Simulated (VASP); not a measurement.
Given:

```
CELL_PARAMETERS angstrom
      0.00000     3.24450     3.24450
      3.24450     0.00000     3.24450
      3.24450     3.24450     0.00000
ATOMIC_POSITIONS crystal
  Sn 0.00000 0.00000 0.00000
  Sn 0.25000 0.25000 0.25000
```

Computed with PBE GGA with D4 dispersion, VASP's PBE PAW potentials (set 64) (plane waves; VASP). Settings: 520 eV cut-off, 6×6×6 Γ-centred mesh, Gaussian smearing of 0.050 eV, potentials Sn_d.

Energy and stress use the plane-wave basis of the starting cell.

Problem. The ions, cell shape and volume are relaxed. Predict the relaxed structure.

Solution. 
```
CELL_PARAMETERS angstrom
      0.00000     3.28363     3.28363
      3.28363     0.00000     3.28363
      3.28363     3.28363     0.00000
ATOMIC_POSITIONS crystal
  Sn 0.00000 0.00000 0.00000
  Sn 0.25000 0.25000 0.25000
```
Space group Fd-3m (227), at a tolerance of 0.03 Å.

Problem. How do energy and volume change from the first to the last step?

Solution. The energy (σ→0) changes by -5.7 meV/atom and the volume by +3.7 %, in 5 ionic steps.

| step | E(σ→0) (eV) | max force (eV/Å) | pressure (GPa) | volume (Å³) |
|---|---|---|---|---|
| 1 | -8.2859 | 0.000 | 1.56 | 68.31 |
| 2 | -8.2959 | 0.000 | -0.43 | 71.64 |
| 3 | -8.2973 | 0.000 | 0.07 | 70.75 |
| 4 | -8.2973 | 0.000 | -0.06 | 70.87 |
| 5 | -8.2973 | 0.000 | -0.04 | 70.81 |

The compound is Sn in the diamond structure, grey tin, stable below 13 °C. This run relaxes it. Symmetry was kept, so distortions that lower it aren't found.
